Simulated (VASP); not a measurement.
**A VASP study of La2SbAs (PBEsol): structure first, properties next**

Wanted: the relaxed cell of La2SbAs and its properties. The steps: rough relaxation of the start cell, relaxing cell and atoms (PBEsol), density, ELF and potential (PBEsol), bands along the symmetry lines (PBEsol), total and projected DOS (PBEsol), bands along the symmetry lines (PBEsol + SOC), electric field gradients (PBEsol) and total energy, forces and stress (PBEsol), changed input. The cell is invented: it takes the structure of COD entry 1527913, LaAs (space group 225 there), with some of its atoms replaced by other elements, volume scaled by an estimate. It may not be a known or stable phase.

Program: VASP 6.6.1. Level of theory: PBEsol; plane waves and PAW (La, Sb, As). Results are calculated unless marked as measured.

**1. Set-up**

Before any relaxation, the start is as follows. It takes space group R-3m (No. 166, trigonal). The conventional cell has a = 4.454 Å, b = 4.454 Å, c = 21.819 Å, α = 90.00°, β = 90.00°, γ = 120.00°. Nearest to La lie 3 As at 3.15 Å and 3 Sb at 3.15 Å. Nearest to Sb lie 6 La at 3.15 Å. As has 6 La at 3.15 Å nearest. It derives from LaAs. it takes the structure of COD entry 1527913, LaAs (space group 225 there), with some of its atoms replaced by other elements, volume scaled by an estimate. Farther neighbours are not listed.

**2. Rough relaxation of the start cell**

The start is only an estimate, so a cheap relaxation brings it near a minimum before any careful run. PBEsol restores the gradient expansion of exchange and is tuned for the cells of solids.

The input, INCAR:

```
SYSTEM = La2SbAs
PREC = Normal
ENCUT = 400
EDIFF = 1E-05
NELM = 60
ISMEAR = 0
SIGMA = 0.05
LREAL = .FALSE.
ALGO = Fast
GGA = PS
NBANDS = 22
LORBIT = 11
LWAVE = .FALSE.
LCHARG = .FALSE.
KPAR = 2
IBRION = 2
NSW = 40
ISIF = 3
EDIFFG = -0.04
```

The input, POSCAR:

```
La2SbAs
1.0
    2.2268560000      1.2856760000      7.2728820000
   -2.2268560000      1.2856760000      7.2728820000
    0.0000000000     -2.5713520000      7.2728820000
La Sb As
2 1 1
Direct
    0.7500000000      0.7500000000      0.7500000000
    0.2500000000      0.2500000000      0.2500000000
    0.0000000000      0.0000000000      0.0000000000
    0.5000000000      0.5000000000      0.5000000000
```

The input, KPOINTS:

```
Automatic mesh
0
Gamma
4 4 4
0 0 0
```

Potentials, in the order of the species: La, Sb and As (PBE family, release 64).

Run with:

```bash
$ mpirun -np 2 vasp_std
```

Output:

```text
[banner, memory and clock lines left out]
running    2 mpi-ranks, on    1 nodes
 distrk:  each k-point on    1 cores,    2 groups
 distr:  one band on    1 cores,    1 groups

 POSCAR found type information on POSCAR LaSbAs
 POSCAR found :  3 types and       4 ions
|                                                                             |
|               ----> ADVICE to this user running VASP <----                  |
|                                                                             |
|     You enforced a specific xc type in the INCAR file but a different       |
|     [... a line on the potential file left out ...]
|     I HOPE YOU KNOW WHAT YOU ARE DOING!                                     |
|                                                                             |

 LDA part: xc-table for (Slater+PW92), standard interpolation
 POSCAR, INCAR and KPOINTS ok, starting setup
 FFT: planning ... GRIDC
 FFT: planning ... GRID_SOFT
 FFT: planning ... GRID
 WAVECAR not read
 entering main loop
       N       E                     dE             d eps       ncg     rms          rms(c)
DAV:   1     0.316361497453E+03    0.31636E+03   -0.96683E+03   572   0.145E+03
DAV:   2     0.243697902118E+02   -0.29199E+03   -0.28488E+03   892   0.317E+02
DAV:   3    -0.220147101141E+02   -0.46385E+02   -0.45729E+02   906   0.158E+02
DAV:   4    -0.255255052399E+02   -0.35108E+01   -0.33641E+01  1112   0.366E+01
DAV:   5    -0.258981827538E+02   -0.37268E+00   -0.37180E+00   928   0.113E+01    0.505E+00
RMM:   6    -0.256640909956E+02    0.23409E+00   -0.10298E+00   800   0.793E+00    0.303E+00
RMM:   7    -0.257065322011E+02   -0.42441E-01   -0.11117E+00   858   0.450E+00    0.919E-01
RMM:   8    -0.257080516982E+02   -0.15195E-02   -0.32672E-01   809   0.445E+00    0.371E-01
RMM:   9    -0.257029189439E+02    0.51328E-02   -0.66993E-02   842   0.179E+00    0.161E-01
RMM:  10    -0.257075910005E+02   -0.46721E-02   -0.42728E-02   917   0.920E-01    0.203E-01
RMM:  11    -0.257064917483E+02    0.10993E-02   -0.10404E-02   899   0.638E-01    0.117E-01
RMM:  12    -0.257065804166E+02   -0.88668E-04   -0.10268E-02   886   0.599E-01    0.299E-02
RMM:  13    -0.257072028682E+02   -0.62245E-03   -0.52742E-03   919   0.371E-01    0.629E-02
RMM:  14    -0.257074587230E+02   -0.25585E-03   -0.24014E-03   868   0.213E-01    0.786E-02
RMM:  15    -0.257073383228E+02    0.12040E-03   -0.22176E-03   854   0.270E-01    0.385E-02
RMM:  16    -0.257074955221E+02   -0.15720E-03   -0.25130E-03   884   0.243E-01    0.161E-02
RMM:  17    -0.257075999313E+02   -0.10441E-03   -0.11338E-03   808   0.167E-01    0.193E-02
WARNING in EDDRMM: call to ZHEGV failed, returncode =   6  3     15
RMM:  18    -0.257077010766E+02   -0.10115E-03   -0.10713E-03   694   0.142E-01    0.236E-02
RMM:  19    -0.257077600588E+02   -0.58982E-04   -0.69420E-04   671   0.133E-01    0.286E-02
RMM:  20    -0.257078195589E+02   -0.59500E-04   -0.63468E-04   648   0.115E-01    0.317E-02
RMM:  21    -0.257078596471E+02   -0.40088E-04   -0.43139E-04   630   0.105E-01    0.341E-02
RMM:  22    -0.257078940391E+02   -0.34392E-04   -0.40017E-04   623   0.102E-01    0.399E-02
RMM:  23    -0.257079159009E+02   -0.21862E-04   -0.29495E-04   625   0.102E-01    0.506E-02
RMM:  24    -0.257079395159E+02   -0.23615E-04   -0.25645E-04   610   0.101E-01    0.544E-02
RMM:  25    -0.257079550442E+02   -0.15528E-04   -0.19778E-04   594   0.955E-02    0.558E-02
RMM:  26    -0.257079680382E+02   -0.12994E-04   -0.13405E-04   576   0.866E-02    0.569E-02
RMM:  27    -0.257079803507E+02   -0.12312E-04   -0.12582E-04   565   0.886E-02    0.609E-02
WARNING in EDDRMM: call to ZHEGV failed, returncode =   6  3     11
RMM:  28    -0.257079869972E+02   -0.66465E-05   -0.77988E-05   550   0.878E-02
   1 F= -.25707987E+02 E0= -.25707987E+02  d E =-.257080E+02
 curvature:   0.00 expect dE= 0.000E+00 dE for cont linesearch  0.000E+00
 trial: gam= 0.00000 g(F)=  0.149E+00 g(S)=  0.100E-02 ort = 0.000E+00 (trialstep = 0.100E+01)
 search vector abs. value=  0.150E+00
 bond charge predicted
       N       E                     dE             d eps       ncg     rms          rms(c)
DAV:   1    -0.256727533483E+02    0.35227E-01   -0.15556E+01   756   0.241E+01    0.116E+00
RMM:   2    -0.257850683450E+02   -0.11231E+00   -0.12712E+00   786   0.117E+01    0.255E-01
RMM:   3    -0.258124688015E+02   -0.27400E-01   -0.27919E-01   843   0.331E+00    0.357E-01
RMM:   4    -0.258155794400E+02   -0.31106E-02   -0.45083E-02   887   0.123E+00    0.340E-01
RMM:   5    -0.258160401305E+02   -0.46069E-03   -0.33923E-02   820   0.128E+00    0.125E-01
RMM:   6    -0.258173282706E+02   -0.12881E-02   -0.92400E-03   897   0.574E-01    0.188E-01
RMM:   7    -0.258160721067E+02    0.12562E-02   -0.36883E-03   879   0.392E-01    0.103E-01
RMM:   8    -0.258161158185E+02   -0.43712E-04   -0.11160E-02   842   0.653E-01    0.663E-02
RMM:   9    -0.258159985493E+02    0.11727E-03   -0.16620E-03   856   0.267E-01    0.138E-02
RMM:  10    -0.258161061600E+02   -0.10761E-03   -0.11386E-03   833   0.181E-01    0.154E-02
RMM:  11    -0.258161325673E+02   -0.26407E-04   -0.39947E-04   704   0.136E-01    0.439E-03
RMM:  12    -0.258161678472E+02   -0.35280E-04   -0.35856E-04   651   0.122E-01    0.566E-03
RMM:  13    -0.258161904108E+02   -0.22564E-04   -0.22753E-04   627   0.112E-01    0.535E-03
RMM:  14    -0.258162120492E+02   -0.21638E-04   -0.21659E-04   606   0.105E-01    0.566E-03
RMM:  15    -0.258162227071E+02   -0.10658E-04   -0.12537E-04   584   0.101E-01    0.769E-04
RMM:  16    -0.258162357449E+02   -0.13038E-04   -0.13242E-04   571   0.969E-02    0.230E-03
RMM:  17    -0.258162436870E+02   -0.79421E-05   -0.81382E-05   560   0.957E-02
   2 F= -.25816244E+02 E0= -.25816244E+02  d E =-.108257E+00
[...]
3 F= -.25839508E+02 E0= -.25839508E+02  d E =-.131521E+00
[...]
4 F= -.25818078E+02 E0= -.25818078E+02  d E =-.110091E+00
[...]
5 F= -.25842552E+02 E0= -.25842552E+02  d E =-.134565E+00
[...]
6 F= -.25842541E+02 E0= -.25842541E+02  d E =-.134554E+00
[...]
7 F= -.25841905E+02 E0= -.25841905E+02  d E =0.635688E-03
 trial-energy change:    0.000636  1 .order    0.001091   -0.009481    0.011663
 step:   0.5608(harm=  0.5232)  dis= 0.00215  next Energy=   -25.844870 (dE=-0.233E-02)
 bond charge predicted
       N       E                     dE             d eps       ncg     rms          rms(c)
DAV:   1    -0.258591493312E+02   -0.17254E-01   -0.50411E-01   868   0.594E+00    0.604E-01
RMM:   2    -0.258466104224E+02    0.12539E-01   -0.34368E-02   731   0.257E+00    0.291E-01
RMM:   3    -0.258448006193E+02    0.18098E-02   -0.41316E-02   781   0.151E+00    0.858E-02
RMM:   4    -0.258448839980E+02   -0.83379E-04   -0.37339E-03   806   0.428E-01    0.539E-02
RMM:   5    -0.258448742296E+02    0.97684E-05   -0.69528E-04   794   0.158E-01    0.452E-02
RMM:   6    -0.258447994036E+02    0.74826E-04   -0.55702E-04   765   0.248E-01    0.137E-02
RMM:   7    -0.258448207908E+02   -0.21387E-04   -0.25609E-04   661   0.918E-02    0.117E-02
RMM:   8    -0.258448398998E+02   -0.19109E-04   -0.11178E-04   565   0.980E-02    0.181E-02
RMM:   9    -0.258448166144E+02    0.23285E-04   -0.46821E-05   479   0.866E-02    0.134E-02
RMM:  10    -0.258448163085E+02    0.30593E-06   -0.69360E-05   533   0.704E-02
   8 F= -.25844816E+02 E0= -.25844816E+02  d E =-.227512E-02
 curvature:  -0.28 expect dE=-0.367E-04 dE for cont linesearch -0.111E-06
 trial: gam=-0.00408 g(F)=  0.397E-04 g(S)=  0.900E-04 ort =-0.588E-04 (trialstep = 0.105E+01)
 search vector abs. value=  0.130E-03
 reached required accuracy - stopping structural energy minimisation
```

Run time: 4.8 min. Hardware: 2 MPI ranks of AMD EPYC 7R43, shared host; peak memory 0.46 GiB.

The logs omit lines about the potential files and the build; timing stands in the text.

OUTCAR, selected parts (step 2):

```text
ion  position               nearest neighbor table
   1  0.750  0.750  0.750-   4 3.15   4 3.15   3 3.15   3 3.15   4 3.15   3 3.15
   2  0.250  0.250  0.250-   3 3.15   3 3.15   4 3.15   4 3.15   3 3.15   4 3.15
   3  0.000  0.000  0.000-   1 3.15   1 3.15   2 3.15   2 3.15   1 3.15   2 3.15
   4  0.500  0.500  0.500-   2 3.15   2 3.15   1 3.15   1 3.15   2 3.15   1 3.15

  LATTYP: Found a trigonal (rhomboedric) cell.
 ALAT       =     7.7140561968
 COS(alpha) =     0.8333333486

 Subroutine GETGRP returns: Found 12 space group operations
 (whereof 12 operations were pure point group operations)

The static configuration has the point symmetry D_3d.

 Found     13 irreducible k-points:

   k-points           NKPTS =     13   k-points in BZ     NKDIM =     13   number of bands    NBANDS=     22

   dimension x,y,z NGX =    40 NGY =   40 NGZ =   40
   dimension x,y,z NGXF=    80 NGYF=   80 NGZF=   80

   ENCUT  =  400.0 eV  29.40 Ry    5.42 a.u.  12.58 12.58 12.58*2*pi/ulx,y,z

   NELECT =      32.0000    total number of electrons

 k-points in reciprocal lattice and weights: Automatic mesh
   0.00000000  0.00000000  0.00000000       0.016
   0.25000000  0.00000000  0.00000000       0.094
   0.50000000  0.00000000  0.00000000       0.047
   0.25000000  0.25000000  0.00000000       0.094
   0.50000000  0.25000000  0.00000000       0.188
  -0.25000000  0.25000000  0.00000000       0.094
   0.50000000  0.50000000  0.00000000       0.047
   0.25000000  0.25000000  0.25000000       0.031
   0.50000000  0.25000000  0.25000000       0.094
  -0.25000000  0.25000000  0.25000000       0.094
   0.50000000  0.50000000  0.25000000       0.094
  -0.25000000  0.50000000  0.25000000       0.094
   0.50000000  0.50000000  0.50000000       0.016

 average (electrostatic) potential at core
       1 -97.1464       2 -97.1464       3 -84.4217       4 -46.6250

 E-fermi :   6.4485

 k-point     1 :       0.0000    0.0000    0.0000
  band No.  band energies     occupation
    ...
      9      -3.2611      2.00000
     10      -1.4395      2.00000
     11       3.1515      2.00000
     12       4.6064      2.00000
     13       4.6064      2.00000
     14       6.6319      0.00000
     15       6.7042      0.00000
     16       6.7042      0.00000
     17       7.7973      0.00000
     18       7.7973      0.00000
    ...

 k-point     2 :       0.2500    0.0000    0.0000
  band No.  band energies     occupation
    ...
     12       4.5373      2.00000
     13       4.8682      2.00000
     14       5.0707      2.00000
     15       5.7213      2.00000
     16       5.9853      2.00000
     17       7.4518      0.00000
     18       8.3794      0.00000
     19       8.5868      0.00000
     20       8.6180      0.00000
     21       8.7406      0.00000
    ...

 k-point     3 :       0.5000    0.0000    0.0000
  band No.  band energies     occupation
    ...
     12       4.2152      2.00000
     13       4.9927      2.00000
     14       5.0664      2.00000
     15       5.0770      2.00000
     16       5.6288      2.00000
     17       7.4435      0.00000
     18       7.8455      0.00000
     19       8.8560      0.00000
     20       8.8777      0.00000
     21       8.9023      0.00000
    ...

  Total       -0.0349894     -0.0349894      0.0707938      0.0000000     -0.0000000      0.0000000
  in kB       -0.4517121     -0.4517122      0.9139466      0.0000000     -0.0000000      0.0000000
  external PRESSURE =       0.0035075 kB  Pullay stress =       0.0000000 kB

  energy-cutoff  :      400.00
  volume of cell :      124.10
      direct lattice vectors                 reciprocal lattice vectors
     2.226888871  1.285694978  7.224321066     0.224528492  0.129631576  0.046140437
    -2.226888871  1.285694978  7.224321066    -0.224528492  0.129631576  0.046140437
     0.000000000 -2.571389956  7.224321066     0.000000000 -0.259263153  0.046140437

 POSITION                                       TOTAL-FORCE (eV/Angst)
 -----------------------------------------------------------------------------------
      0.00000      0.00000     16.36618         0.000000      0.000000     -0.020281
      0.00000      0.00000      5.30678         0.000000     -0.000000      0.020281
      0.00000      0.00000      0.00000         0.000000      0.000000     -0.000000
      0.00000      0.00000     10.83648        -0.000000      0.000000     -0.000000
 -----------------------------------------------------------------------------------
    total drift:                                0.000000     -0.000000      0.000000

  FREE ENERGIE OF THE ION-ELECTRON SYSTEM (eV)
  ---------------------------------------------------
  free  energy   TOTEN  =       -25.8448163085 eV

  energy  without entropy=      -25.8448163072  energy(sigma->0) =      -25.84481631

 reached required accuracy - stopping structural energy minimisation

 total charge
# of ion       s       p       d       f       tot
--------------------------------------------------
    1        2.030   5.641   0.697   0.126   8.494
    2        2.030   5.641   0.697   0.126   8.494
    3        1.131   1.430   0.010   0.000   2.571
    4        1.219   1.602   0.010   0.000   2.832
--------------------------------------------------
tot          6.410  14.314   1.415   0.252  22.391

[... 3 further parts left out ...]
```

CONTCAR:

```
La2SbAs
   1.00000000000000
     2.2268888706455772    1.2856949778734355    7.2243210660944621
    -2.2268888706455772    1.2856949778734355    7.2243210660944621
     0.0000000000000000   -2.5713899557468709    7.2243210660944621
  La              Sb              As
     2     1     1
Direct
     0.7551428731599875    0.7551428731599875    0.7551428731599875
     0.2448571268400125    0.2448571268400125    0.2448571268400125
     0.0000000000000000    0.0000000000000000    0.0000000000000000
     0.5000000000000000    0.5000000000000000    0.5000000000000000
```

The k-mesh is coarse for a metal. This relaxation is a rough one on cheap settings, only to bring the start near its minimum. The PAW data sets were made with PBE, which is usual practice but a small mismatch for other functionals. The run keeps the 12 symmetry operations of its start, so it cannot find a distortion of lower symmetry.

Relaxation path:

| step | energy less that of the first step (eV) | largest force (eV/Å) | pressure (GPa) | volume (Å³) |
| --- | --- | --- | --- | --- |
| 1 | 0.0000 | 1.2440 | 0.06 | 124.93 |
| 2 | -0.1083 | 0.5096 | -0.43 | 125.14 |
| 3 | -0.1315 | 0.1883 | -0.56 | 125.24 |
| 4 | -0.1101 | 0.5291 | -0.67 | 125.45 |
| 5 | -0.1346 | 0.0376 | -0.61 | 125.29 |
| 6 | -0.1346 | 0.0224 | -0.61 | 125.30 |
| 7 | -0.1339 | 0.0679 | 0.73 | 122.82 |
| 8 | -0.1368 | 0.0203 | 0.00 | 124.10 |

| conventional cell, symmetrised | before | after | change |
| --- | --- | --- | --- |
| a (Å) | 4.454 | 4.454 | +0.0 % |
| b (Å) | 4.454 | 4.454 | +0.0 % |
| c (Å) | 21.819 | 21.673 | -0.7 % |
| volume (Å³/atom) | 31.23 | 31.03 | -0.7 % |

The atoms that moved most (Å, as changes of fractional coordinates times the final cell):

| atom | dx | dy | dz | length |
| --- | --- | --- | --- | --- |
| La1 | 0.000 | 0.000 | 0.111 | 0.111 |
| La2 | 0.000 | 0.000 | -0.111 | 0.111 |

The relaxed structure:

```xyz
4
Lattice="2.2269 1.2857 7.2243 -2.2269 1.2857 7.2243 0.0000 -2.5714 7.2243" Properties=species:S:1:pos:R:3 pbc="T T T"
La    0.0000    0.0000   16.3662
La    0.0000    0.0000    5.3068
Sb    0.0000    0.0000    0.0000
As    0.0000    0.0000   10.8365
```

This step gave:

```yaml
electrons: 32
bands: 22
irreducible_k_points: 13
symmetry_operations: 12
free_energy_toten: -25.84 eV
fermi_energy: 6.449 eV
pressure: 3.51e-4 GPa
metallic: yes
scf_cycles_over_all_ionic_steps: 113
```

It ends with a largest force of 0.020 eV/Å and a pressure of 0.00 GPa.

[end of part 1 of 4]

[Lines on the potential files, build, host, timing and source positions are cut from VASP's logs without a mark.]

[Logs are printed without paths, hosts, clocks, repeated set-up lines and the standing remarks that a program may print on its own settings, such as how far it seeks lower states.]

[Hosts, paths, dates, database ids (printed as entryN), source tags and the programs' standing remarks are cut or masked in the printed files.]

[A measured line is paired with the nearest computed mode of its activity, which favours agreement.]

[In band tables of VASP the shares of atoms and orbitals are scaled to a sum of 1 inside the atoms' spheres.]
